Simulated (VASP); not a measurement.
# LiH (relaxed from the zinc blende structure, space group F-43m): computed properties

Computed with r2SCAN meta-GGA, VASP's PBE PAW potentials (set 64) (plane waves; VASP).

For LiH, the space group is F-43m (216). The cell comes out as a = 4.2804 Å, b = 4.2804 Å, c = 4.2804 Å, α = 90.00°, β = 90.00°, γ = 90.00°, the volume per atom is 9.80 Å³/atom and the band gap (over mesh and band path) comes out as 4.80 eV. The smallest direct gap (over mesh and band path) is 5.86 eV, the band-edge character is indirect, W to L and the density is 0.67 g/cm³.

```xyz
2
Lattice="0.0000 2.1402 2.1402 2.1402 0.0000 2.1402 2.1402 2.1402 0.0000" Properties=species:S:1:pos:R:3 pbc="T T T"
Li     0.0000     0.0000     0.0000
H      1.0701     1.0701     1.0701
```

The structure was generated: LiH was put into the zinc blende type (F-43m), which need not be its known phase. It was relaxed first, which changed the volume by +58 %. Symmetry was kept, so distortions that lower it aren't found.
